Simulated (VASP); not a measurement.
Elastic constants (GPa) of a crystal from LDA (Ceperley-Alder, Perdew-Zunger), VASP's LDA PAW potentials (set 64) in VASP:

```csv
,xx,yy,zz,yz,xz,xy
xx,169.2,120.9,23.8,0.0,0.0,0.0
yy,120.9,169.2,23.8,0.0,0.0,0.0
zz,23.8,23.8,38.5,0.0,0.0,0.0
yz,0.0,0.0,0.0,8.7,0.0,0.0
xz,0.0,0.0,0.0,0.0,8.7,0.0
xy,0.0,0.0,0.0,0.0,0.0,125.8
```

Finite-difference elastic constants of metals are sensitive to mesh and smearing; shear constants can be off by tens of GPa.

Q: Work out the Voigt, Reuss and Hill moduli, Young's modulus and Poisson's ratio.

A: All eigenvalues are positive (smallest 8.7 GPa), so the crystal is stable. K_V = (C11+C22+C33+2(C12+C13+C23))/9 = (376.9 + 2×168.5)/9 = 79.3 GPa; G_V = (376.9 − 168.5 + 3×143.2)/15 = 42.5 GPa. From the compliances, K_R = 36.9 GPa and G_R = 15.3 GPa. Hill: K = 58.1 GPa, G = 28.9 GPa, E = 9KG/(3K+G) = 74.4 GPa, ν = (3K−2G)/(2(3K+G)) = 0.287. K/G = 2.01, above Pugh's 1.75; universal anisotropy A^U = 10.04.

Q: With a density of 4.87 g/cm³, what are the mean sound speeds?

A: v_l = √((K+4G/3)/ρ) = 4.46 km/s and v_t = √(G/ρ) = 2.44 km/s. The crystal is FeS (space group P4/nmm), tetragonal.

The structure comes from a computed database's FeS entry (P4/nmm); how it stands against other phases isn't given here. It was relaxed first, which changed the volume by -12 %. The run is not spin-polarised, so no magnetic state was tried.
